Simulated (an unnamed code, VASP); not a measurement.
# CaO: VASP beside the unnamed code

One calculation is typed for both programs; each brings its own data sets. How far apart do they land? The cell is taken from a series of runs on this material, whose earlier steps may have relaxed, scaled, displaced or heated it; both programs get it as it stands.

Calculated with the unnamed code; plane waves, with VASP 6.6.1 beside it; HSE06.

## Step 1: The starting structure

It takes space group Fm-3m (No. 225, cubic). Conventional cell: a = 4.798 Å, b = 4.798 Å, c = 4.798 Å, α = 90.00°, β = 90.00°, γ = 90.00°. Nearest to Ca lie 6 O at 2.40 Å. Nearest to O lie 6 Ca at 2.40 Å. Farther neighbours and most contacts between anions are not listed.

## Step 2: unnamed code: single point, HSE06

The unnamed code runs on its PAW soft_1 files.

With cell and atoms fixed, the geometry can't cause a difference; cores, projectors, grids and the points listed under the comparison can.

Contents of input.yaml:

```yaml
crystal:
  lattice:
    - [0.0, 2.3991652177, 2.3991652177]
    - [2.3991652177, 0.0, 2.3991652177]
    - [2.3991652177, 2.3991652177, 0.0]
  atoms:
    - { symbol: Ca, position: [0.0, 0.0, 0.0] }
    - { symbol: O, position: [0.5, 0.5, 0.5] }
kpoints:
  mp_grid: { grid: [7, 7, 7] }
scf:
  occupations: { method: fermi_dirac, width: 0.02 }
hamiltonian:
  xc: hse06
  pseudopotentials: { kind: paw, paw: { folder: soft_1 } }
basis:
  ecutwfc: 600
output:
  forces: true
  stress: true
```

Started as:

```bash
> dft run input.yaml --threads 8 --pin off --max-ram 18432MiB --backend cpu --events-out ev --progress --plain --runs-dir out
```

Numbers of over 12 decimals in the logs are rounded to 6 here.

The program printed:

```text
Warning: output.stress: scf.convergence.dr2_threshold = 1e-7 eV (the SCF's general default) is looser than the 2e-10 eV advised for a printed stress (1e-10 eV for each atom of the cell: 2). What an SCF threshold leaves in a stress goes as its square root, and in the free energy as the threshold itself, and one threshold admits the most on a small cell: [figures from the program's tests cut] Set scf.convergence.dr2_threshold to 2e-10 eV or tighter. The threshold is an SCF's pass mark: one that does not reach it within its budget of iterations ends unconverged, or closes short of it on a stop that the run arms, and scf.convergence.dr2_threshold's page says what that costs each kind of run
Warning: output.stress: scf.exx.energy_threshold = 1e-6 eV is looser than the 2e-8 eV advised for a stress under a hybrid functional (1e-8 eV for each atom of the cell: 2). Every SCF of the exchange loop can meet its threshold on dr2 while the loop round them stops early: no threshold on dr2 bounds what that leaves in the stress. Set scf.exx.energy_threshold to 2e-8 eV or tighter. The threshold is the loop's pass mark: a loop that does not reach it within its budget of cycles ends unconverged, and scf.exx.energy_threshold's page has the law
Engine: dft, aarch64-unknown-linux-gnu
Pseudopotentials: kind: paw
Pseudopotential: Ca, paw, valence charge 10, recommended cutoff 420 eV (normal), soft_1/Ca.paw
Pseudopotential: O, paw, valence charge 6, recommended cutoff 420 eV (normal), soft_1/O.paw
Functional definition: HSE06
  parameter a = 0.25
  parameter omega = 0.11/bohr
  exchange = pbe_x - a*pbe_x_sr(omega) + a*exact_x_sr(omega)
  correlation = pbe_c
Crystal: 2 atoms, lattice volume = 27.619 Å³
Basis set: ecut = 600 eV, 941 PW (Γ), exchange–correlation on 60×60×60 points (8 copies of the dense FFT grid, shifted against one another)
Bands: 12, of which v1, the nominal top of the filled ones, is band 8 counted from 1 (7 counted from 0)
Symmetry: 48 space group operations
Space group: Fm-3m (ITA 225), of the structure as read, at distance tolerance 3.0e-5 Å
k-points: 20 of 343
Non-local potential: Ca, projectors of the file, l = 0: 3, l = 1: 2, l = 2: 2
Non-local potential: O, projectors of the file, l = 0: 2, l = 1: 2, l = 2: 1
PAW form: soft (Blöchl's): semilocal exchange-correlation on the pseudo side does not see the compensation charge
PAW frozen core: Ca, regenerated for the run's functional, and the local potential with it (the file was generated under x = pbe(κ = 0.804, μ = 0.219515), c = pbe(β = 0.066725))
PAW frozen core: O, regenerated for the run's functional, and the local potential with it (the file was generated under x = pbe(κ = 0.804, μ = 0.219515), c = pbe(β = 0.066725))
PAW one-centre angular grid: Ca, 110 points (default); XC on 64 Gauss nodes
PAW one-centre angular grid: O, 110 points (default); XC on 96 Gauss nodes
Initial density: superposition of atomic densities (chi_scale 0.1, normalization cell, long waves kept (reshape's long-wave potential 0.00 eV rms))
Initial wavefunctions: pseudopotential atomic-orbital guess
Functional: x = pbe(κ = 0.804, μ = 0.219515), c = pbe(β = 0.066725), warm-up for x = pbe(κ = 0.804, μ = 0.219515) + 0.25 (exact − pbe) at short range (hse, ω = 0.207870 Å⁻¹), c = pbe(β = 0.066725); HSE06 as pw.x's `hse` composes it (authors' and Libxc's form: `xc: wpbeh`)
SCF iter   1: F=—  HF=-2388.307046 eV  |F-HF|=—  |Δ(HF+E_count)|=         —  Δρ=1.01e-1  dr2=2.61e0  ethr=1.00e-1  ⟨swp⟩=6.5  Hψ=914  notcnv=0
preconditioner: auto → none  [insulator: Δε(μ)=2.083 eV  Ē_g=17.688 eV  σ=0.020 eV  W_gap=1.00  n_scr=8 (ndim 8)  ℏωp=26.4 eV  f_vac=0.000  D(μ)=0.00/eV (n_scr^D=0)]
iter 2 solved again at ethr=7.02e-4 eV; its pass at ethr=1.63e-2 eV (dr2=1.12e-1 eV) is discarded
SCF iter   2: F=—  HF=-2387.692443 eV  |F-HF|=—  |Δ(HF+E_count)|=   6.15e-1  Δρ=2.07e-2  dr2=1.14e-1  ethr=7.02e-4  ⟨swp⟩=3.5  Hψ=1224  notcnv=1  defer=6
SCF iter   3: F=—  HF=-2387.713264 eV  |F-HF|=—  |Δ(HF+E_count)|=   2.08e-2  Δρ=1.03e-2  dr2=2.67e-2  ethr=7.02e-4  ⟨swp⟩=2.4  Hψ=490  notcnv=0  defer=7
SCF iter   4: F=-2387.729498 eV  HF=-2387.729526 eV  |F-HF|=2.79e-5  |Δ(HF+E_count)|=   1.63e-2  Δρ=1.20e-3  dr2=2.43e-4  ethr=1.67e-4  ⟨swp⟩=4.7  Hψ=669  notcnv=0  defer=8
SCF 1 stopped early in 4 iterations: F = -2387.729498 eV  dr2 = 2.43e-4
  greatest PAW one-centre occupation: 0.995 electrons in one spin orbital (limit 2), on the Ca atom at site 0 (counted from 0), in its partial waves of l = 0
Initial density: handed on by an earlier stage of this run
Initial wavefunctions: those handed on with the density
Functional: x = pbe(κ = 0.804, μ = 0.219515) + 0.25 (exact − pbe) at short range (hse, ω = 0.207870 Å⁻¹), c = pbe(β = 0.066725); HSE06 as pw.x's `hse` composes it (authors' and Libxc's form: `xc: wpbeh`)
Exchange kernel: α = 0.2500, screened, ω = 0.2079 Å⁻¹, Wigner–Seitz truncation, v(0) = 1046.5851 eV·Å³, q-mesh 7×7×7, nearest image of the exchange supercell L = 23.75 Å, pair-density grid 18×18×18, without the augmentation charges, whose exchange is taken in its separable form by FFT convolution over the k-point mesh (sized by the pseudopotential files, 24×24×24 at the most), smooth part of the exact exchange by density-matrix convolution
Frozen-core exchange: fock
SCF iter   1: F=—  HF=-2388.316734 eV  |F-HF|=—  |Δ(HF+E_count)|=         —  Δρ=8.80e-3  dr2=3.58e-2  ethr=1.52e-5  ⟨swp⟩=6.7  Hψ=1072  notcnv=0
preconditioner: auto → none  [insulator: Δε(μ)=5.600 eV  Ē_g=20.924 eV  σ=0.020 eV  W_gap=1.00  n_scr=8 (ndim 8)  ℏωp=26.4 eV  f_vac=0.000  D(μ)=0.00/eV (n_scr^D=0)]
SCF iter   2: F=—  HF=-2388.306581 eV  |F-HF|=—  |Δ(HF+E_count)|=   1.02e-2  Δρ=3.29e-3  dr2=3.01e-3  ethr=1.52e-5  ⟨swp⟩=4.7  Hψ=855  notcnv=0
SCF iter   3: F=—  HF=-2388.312592 eV  |F-HF|=—  |Δ(HF+E_count)|=   6.01e-3  Δρ=7.50e-4  dr2=6.49e-5  ethr=1.36e-5  ⟨swp⟩=4.3  Hψ=677  notcnv=0  defer=2
SCF iter   4: F=—  HF=-2388.312651 eV  |F-HF|=—  |Δ(HF+E_count)|=   5.90e-5  Δρ=3.79e-4  dr2=3.02e-5  ethr=3.78e-7  ⟨swp⟩=4.0  Hψ=641  notcnv=0  defer=2
SCF iter   5: F=-2388.312643 eV  HF=-2388.312643 eV  |F-HF|=2.30e-7  |Δ(HF+E_count)|=   8.18e-6  Δρ=4.08e-5  dr2=7.10e-7  ethr=1.87e-7  ⟨swp⟩=3.2  Hψ=468  notcnv=0  defer=1
SCF 2 stopped early in 5 iterations: F = -2388.312643 eV  dr2 = 7.10e-7
  greatest PAW one-centre occupation: 0.996 electrons in one spin orbital (limit 2), on the Ca atom at site 0 (counted from 0), in its partial waves of l = 0
hybrid outer 1: dexx = +7.973e-3 eV, tail = 8.51e-6 eV
Exchange kernel: α = 0.2500, screened, ω = 0.2079 Å⁻¹, Wigner–Seitz truncation, v(0) = 1046.5851 eV·Å³, q-mesh 7×7×7, nearest image of the exchange supercell L = 23.75 Å, pair-density grid 18×18×18, without the augmentation charges, whose exchange is taken in its separable form by FFT convolution over the k-point mesh (sized by the pseudopotential files, 24×24×24 at the most), smooth part of the exact exchange by density-matrix convolution
Frozen-core exchange: fock
SCF iter   1: F=—  HF=-2388.312610 eV  |F-HF|=—  |Δ(HF+E_count)|=         —  Δρ=3.83e-5  dr2=1.81e-7  ethr=2.66e-7  ⟨swp⟩=5.9  Hψ=700  notcnv=0
preconditioner: auto → none  [insulator: Δε(μ)=5.413 eV  Ē_g=20.857 eV  σ=0.020 eV  W_gap=1.00  n_scr=8 (ndim 8)  ℏωp=26.4 eV  f_vac=0.000  D(μ)=0.00/eV (n_scr^D=0)]
SCF iter   2: F=—  HF=-2388.312610 eV  |F-HF|=—  |Δ(HF+E_count)|=   4.52e-8  Δρ=1.52e-5  dr2=2.41e-8  ethr=1.05e-9  ⟨swp⟩=3.9  Hψ=543  notcnv=0
SCF iter   3: F=-2388.312610 eV  HF=-2388.312610 eV  |F-HF|=2.14e-9  |Δ(HF+E_count)|=   8.92e-9  Δρ=4.01e-6  dr2=7.79e-9  ethr=1.14e-10  ⟨swp⟩=3.3  Hψ=511  notcnv=0
SCF 3 converged in 3 iterations: F = -2388.312610 eV  dr2 = 7.79e-9
  Residual-converged pass: ⟨swp⟩=3.0  Hψ=518  notcnv=0  max |occ|·‖R‖ = 2.3e-6 eV (tolerance 2.4e-6 eV)  dr2=8.05e-9  dr2_onsite=2.36e-10  max |Δocc| = 0.0e0
hybrid outer 2: dexx = +1.027e-7 eV, tail = 1.74e-8 eV, Δε = 1.72e-3 eV (about 9.25e-5 eV left of the loop's levels)
hybrid SCF converged: 2 outer / 8 inner (+4 warm-up), last move |dexx| = 1.03e-7 eV, tail = 1.74e-8 eV
Stability not checked: this state was not tested for a lower state beside it, because the functional holds exact exchange (a hybrid, or Hartree-Fock), whose exchange loop this test does not read (fock_operator; see scf.lower_state_search)
Free energy (F): -2388.312610 eV
Frozen-core exchange: fock
Harris-Foulkes:  -2388.312610 eV  (|F-HF|=2.14e-9)
Internal energy: -2388.312610 eV  (E = F + TS)
E sigma→0 (E₀):  -2388.312610 eV
Fermi energy:    9.391253 eV
--- Per-component energies (eV) ---
  E_band       = -131.856578
  E_kinetic    = 426.608507
  E_local      = -888.193535  (includes V_loc(G=0)·N_el)
  E_nonlocal   = 140.803762
  E_hartree    = 294.903755
  E_xc         = -161.616506
  E_vxc        = -201.129242  (∫ρ·V_xc dr)
  E_exx        = -48.326395  (= α·E_x^exact, valence–valence)
  E_paw        = -1020.483891  (= ΣΔE_a)
  E_vpaw       = -103.101839  (= ΣTr[D̂ρ^β])
  E_aug_tail   = 0.000187  (compensation charges beyond the density's cutoff)
  E_ewald      = -1131.829606
  E_core_change = -0.178885  (= ΣΔE_core)
  E_smearing   = -0.000000  (= −TS)
  E_closure    = -0.000002  (closes the sum)
  Σ components = -2388.312610   (vs F -2388.312610, Δ=0.00e0)
--- Forces (eV/Å), atoms counted from 1 ---
  atom   1  Ca    -0.00000000    -0.00000000    -0.00000000
  atom   2  O      0.00000000    -0.00000000     0.00000000
  max |Σ_I F_I| component: 1.14e-29 eV/Å
--- Stress (GPa, compression-positive) ---
       -0.028645       0.000000       0.000000
        0.000000      -0.028645       0.000000
        0.000000      -0.000000      -0.028645
  P = ⅓ Tr σ = -0.0286 GPa (-0.286 kbar)
--- Band table (eV; the first three rows and the last of 20) ---
  k-point 0: bands = ["-33.4830", "-12.7663", "-12.7663", "-12.7663", "-10.3388", "6.6918", "6.6918", "6.6918", "12.9803"]
  k-point 1: bands = ["-33.4628", "-13.1000", "-12.7757", "-12.7757", "-9.9868", "6.0058", "6.4176", "6.4176", "13.8718"]
  k-point 2: bands = ["-33.4172", "-13.6632", "-12.7968", "-12.7968", "-9.3789", "4.7930", "5.8709", "5.8709", "14.9335"]
  k-point 19: bands = ["-33.3442", "-13.4363", "-13.2383", "-13.0289", "-9.5511", "5.1539", "5.4735", "5.6706", "14.4347"]
  guard bands above this table: 3 of the run's 12 bands. The solve was not asked for them (output.publish_guard_bands: true or output.eigenvalues: true publishes all)
```

Together with a second run for the bands (not shown), it took 2.8 min on 8 threads of Arm Neoverse V1, shared host.

In the SCF lines HF is the Harris–Foulkes energy and dr2 the Hartree energy of the density residual, in eV; the loop may stop once dr2 is under the threshold and the program's other checks hold. Hψ counts applications of the Hamiltonian.

The run ends at a pressure of -0.03 GPa.

## Step 3: VASP: single point, HSE06

The same cell, functional, mesh and smearing now go to VASP, with its own data sets.

Lines of VASP's logs that name or quote its potential files are left out.

The run reads the wave functions of an earlier VASP run, which isn't shown here.

Contents of INCAR:

```
SYSTEM = CaO
PREC = Accurate
ENCUT = 520
EDIFF = 1E-06
NELM = 100
ISMEAR = -1
SIGMA = 0.02
LREAL = .FALSE.
ALGO = Normal
LHFCALC = .TRUE.
AEXX = 0.25
GGA = PE
HFSCREEN = 0.208
LASPH = .TRUE.
NBANDS = 14
PRECFOCK = Fast
LORBIT = 11
LWAVE = .FALSE.
LCHARG = .FALSE.
KPAR = 8
ISIF = 2
```

Contents of POSCAR:

```
CaO
1.0
    0.0000000000      2.3991652177      2.3991652177
    2.3991652177      0.0000000000      2.3991652177
    2.3991652177      2.3991652177      0.0000000000
Ca O
1 1
Direct
    0.0000000000      0.0000000000      0.0000000000
    0.5000000000      0.5000000000      0.5000000000
```

Contents of KPOINTS:

```
Automatic mesh
0
Gamma
7 7 7
0 0 0
```

The projector-augmented-wave data sets are Ca_sv and O (PBE family, release 64).

Started as:

```bash
> mpirun -np 8 vasp_std
```

The program printed:

```text
[banner, memory and clock lines left out]
running    8 mpi-ranks, on    1 nodes
 distrk:  each k-point on    1 cores,    8 groups
 distr:  one band on    1 cores,    1 groups

 POSCAR found type information on POSCAR CaO
 POSCAR found :  2 types and       2 ions
|                                                                             |
|           W    W    AA    RRRRR   N    N  II  N    N   GGGG   !!!           |
|           W    W   A  A   R    R  NN   N  II  NN   N  G    G  !!!           |
|           W    W  A    A  R    R  N N  N  II  N N  N  G       !!!           |
|           W WW W  AAAAAA  RRRRR   N  N N  II  N  N N  G  GGG   !            |
|           WW  WW  A    A  R   R   N   NN  II  N   NN  G    G                |
|           W    W  A    A  R    R  N    N  II  N    N   GGGG   !!!           |
|                                                                             |
|     For optimal performance we recommend to set                             |
|       NCORE = 2 up to number-of-cores-per-socket                            |
|     NCORE specifies how many cores store one orbital (NPAR=cpu/NCORE).      |
|     This setting can greatly improve the performance of VASP for DFT.       |
|     The default, NCORE=1 might be grossly inefficient on modern             |
|     multi-core architectures or massively parallel machines. Do your        |
|     Unfortunately you need to use the default for GW and RPA                |
|     calculations (for HF NCORE is supported but not extensively tested      |
|     yet).                                                                   |
|                                                                             |

 LDA part: xc-table for (Slater+PW92), standard interpolation
 found WAVECAR, reading the header
 POSCAR, INCAR and KPOINTS ok, starting setup
 FFT: planning ... GRIDC
 FFT: planning ... GRID_SOFT
 FFT: planning ... GRID
 reading WAVECAR
 the WAVECAR file was read successfully
 initial charge from wavefunction
 entering main loop
       N       E                     dE             d eps       ncg     rms          rms(c)
DAV:   1    -0.148854958121E+02   -0.14885E+02   -0.23039E-01   560   0.608E+00    0.567E-01
DAV:   2    -0.148790887450E+02    0.64071E-02   -0.32701E-02   662   0.207E+00    0.300E-01
DAV:   3    -0.148786568069E+02    0.43194E-03   -0.41730E-03   620   0.710E-01    0.247E-01
DAV:   4    -0.148780160331E+02    0.64077E-03   -0.75025E-04   716   0.269E-01    0.123E-01
DAV:   5    -0.148778589225E+02    0.15711E-03   -0.30264E-04   602   0.145E-01    0.555E-02
DAV:   6    -0.148778058203E+02    0.53102E-04   -0.19835E-05   740   0.626E-02    0.332E-02
DAV:   7    -0.148777898127E+02    0.16008E-04   -0.75531E-06   724   0.330E-02    0.215E-02
DAV:   8    -0.148777857797E+02    0.40329E-05   -0.29919E-06   686   0.188E-02    0.126E-02
DAV:   9    -0.148777847481E+02    0.10316E-05   -0.10397E-06   352   0.104E-02    0.703E-03
DAV:  10    -0.148777846240E+02    0.12413E-06   -0.39498E-07   328   0.663E-03
   1 F= -.14877785E+02 E0= -.14877785E+02  d E =-.479787E-14
```

Parts of OUTCAR (step 3):

```text
ion  position               nearest neighbor table
   1  0.000  0.000  0.000-   2 2.40   2 2.40   2 2.40   2 2.40   2 2.40   2 2.40
   2  0.500  0.500  0.500-   1 2.40   1 2.40   1 2.40   1 2.40   1 2.40   1 2.40

  LATTYP: Found a face centered cubic cell.
 ALAT       =     4.7983304354

 Subroutine GETGRP returns: Found 48 space group operations
 (whereof 48 operations were pure point group operations)

The static configuration has the point symmetry O_h .

 Found     20 irreducible k-points:

   k-points           NKPTS =     20   k-points in BZ     NKDIM =    343   number of bands    NBANDS=     14

   dimension x,y,z NGX =    28 NGY =   28 NGZ =   28
   dimension x,y,z NGXF=    56 NGYF=   56 NGZF=   56

   ENCUT  =  520.0 eV  38.22 Ry    6.18 a.u.   6.31  6.31  6.31*2*pi/ulx,y,z

   NELECT =      16.0000    total number of electrons

 k-points in reciprocal lattice and weights: Automatic mesh
   0.00000000  0.00000000  0.00000000       0.003
   0.14285714  0.00000000  0.00000000       0.023
   0.28571429  0.00000000  0.00000000       0.023
   0.42857143  0.00000000  0.00000000       0.023
   0.14285714  0.14285714  0.00000000       0.017
   0.28571429  0.14285714  0.00000000       0.070
   0.42857143  0.14285714  0.00000000       0.070
  -0.42857143  0.14285714  0.00000000       0.070
  -0.28571429  0.14285714  0.00000000       0.070
[...]
-0.42857143  0.42857143  0.14285714       0.070
  -0.28571429  0.42857143  0.14285714       0.070

  exchange ACFDT corr.  =         0.00000000  see jH, gK, PRB 81, 115126

 average (electrostatic) potential at core
       1 -39.0075       2 -63.8430

 E-fermi :   1.8857

 k-point     1 :       0.0000    0.0000    0.0000
  band No.  band energies     occupation
    ...
      4     -18.1356      2.00000
      5     -15.7320      2.00000
      6       1.3178      2.00000
      7       1.3178      2.00000
      8       1.3178      2.00000
      9       7.5829      0.00000
     10       9.5184      0.00000
     11       9.5184      0.00000
     12       9.5184      0.00000
     13      11.1559      0.00000
    ...

 k-point     2 :       0.1429    0.0000    0.0000
  band No.  band energies     occupation
    ...
      4     -18.1453      2.00000
      5     -15.3748      2.00000
      6       0.6268      2.00000
      7       1.0412      2.00000
      8       1.0413      2.00000
      9       8.4779      0.00000
     10       9.4360      0.00000
     11       9.8978      0.00000
     12       9.8978      0.00000
     13      11.6707      0.00000
    ...

 k-point     3 :       0.2857    0.0000    0.0000
  band No.  band energies     occupation
    ...
      4     -18.1668      2.00000
      5     -14.7599      2.00000
      6      -0.5930      2.00000
      7       0.4902      2.00000
      8       0.4902      2.00000
      9       9.5571      0.00000
     10      10.2765      0.00000
     11      10.8596      0.00000
     12      10.8596      0.00000
     13      12.8616      0.00000
    ...

  Total        0.1232363      0.1232363      0.1232363     -0.0000000      0.0000000     -0.0000000
  in kB        7.1488953      7.1488953      7.1488953     -0.0000000      0.0000000     -0.0000000
  external PRESSURE =       7.1488953 kB  Pullay stress =       0.0000000 kB

  energy-cutoff  :      520.00
  volume of cell :       27.62
      direct lattice vectors                 reciprocal lattice vectors
     0.000000000  2.399165218  2.399165218    -0.208405822  0.208405822  0.208405822
     2.399165218  0.000000000  2.399165218     0.208405822 -0.208405822  0.208405822
     2.399165218  2.399165218  0.000000000     0.208405822  0.208405822 -0.208405822

 POSITION                                       TOTAL-FORCE (eV/Angst)
 -----------------------------------------------------------------------------------
      0.00000      0.00000      0.00000        -0.000000      0.000000     -0.000000
      2.39917      2.39917      2.39917         0.000000     -0.000000      0.000000
 -----------------------------------------------------------------------------------
    total drift:                               -0.000000      0.000000     -0.000000

  FREE ENERGIE OF THE ION-ELECTRON SYSTEM (eV)
  ---------------------------------------------------
  free  energy   TOTEN  =       -14.8777846240 eV

  energy  without entropy=      -14.8777846240  energy(sigma->0) =      -14.87778462

 total charge
# of ion       s       p       d       tot
------------------------------------------
    1        2.037   5.888   0.261   8.186
    2        1.552   3.490   0.000   5.042
--------------------------------------------------
tot          3.590   9.378   0.261  13.228

[... 3 further parts left out ...]
```

The run ends at a pressure of 0.71 GPa.

## Step 4: Side by side

Known differences besides the potentials themselves: exact exchange at q = 0 is treated differently, which shows on coarse meshes; VASP keeps PBE cores, the unnamed code makes them for the functional; the cutoff is 600 eV in the unnamed code and 520 eV in VASP; VASP takes a coarser grid for exact exchange (PRECFOCK = Fast). Total energies have different zeros and are not compared.

The two programs side by side:

| quantity | unnamed code | VASP | difference |
| --- | --- | --- | --- |
| pressure (GPa) | -0.03 | 0.71 | -0.74 |
| gap on the k mesh (eV) | 5.413 | 5.397 | +0.016 |

A gap on the mesh is an upper bound, since the band edges may lie between its points.

## Step 5: What came out

| Property | Result |
| --- | --- |
| difference in gap on the k mesh (single point, HSE06) | 0.016 eV |
| difference in pressure (single point, HSE06) | -0.74 GPa |

What this shows: The difference in pressure is -0.74 GPa (single point, HSE06), within the 1 GPa picked in this series as the mark of a large difference. Such differences can come from data sets, numerical settings and the points named under the comparisons, not from the functional's error against experiment.

[Lines on the potential files, build, host, timing and source positions are cut from VASP's logs without a mark.]

[Logs are printed without paths, hosts, clocks, repeated set-up lines and the standing remarks that a program may print on its own settings, such as how far it seeks lower states.]

[Hosts, paths, dates, database ids (printed as entryN), source tags and the programs' standing remarks are cut or masked in the printed files.]

[VASP runs that did not converge can be left out without a line of their own.]
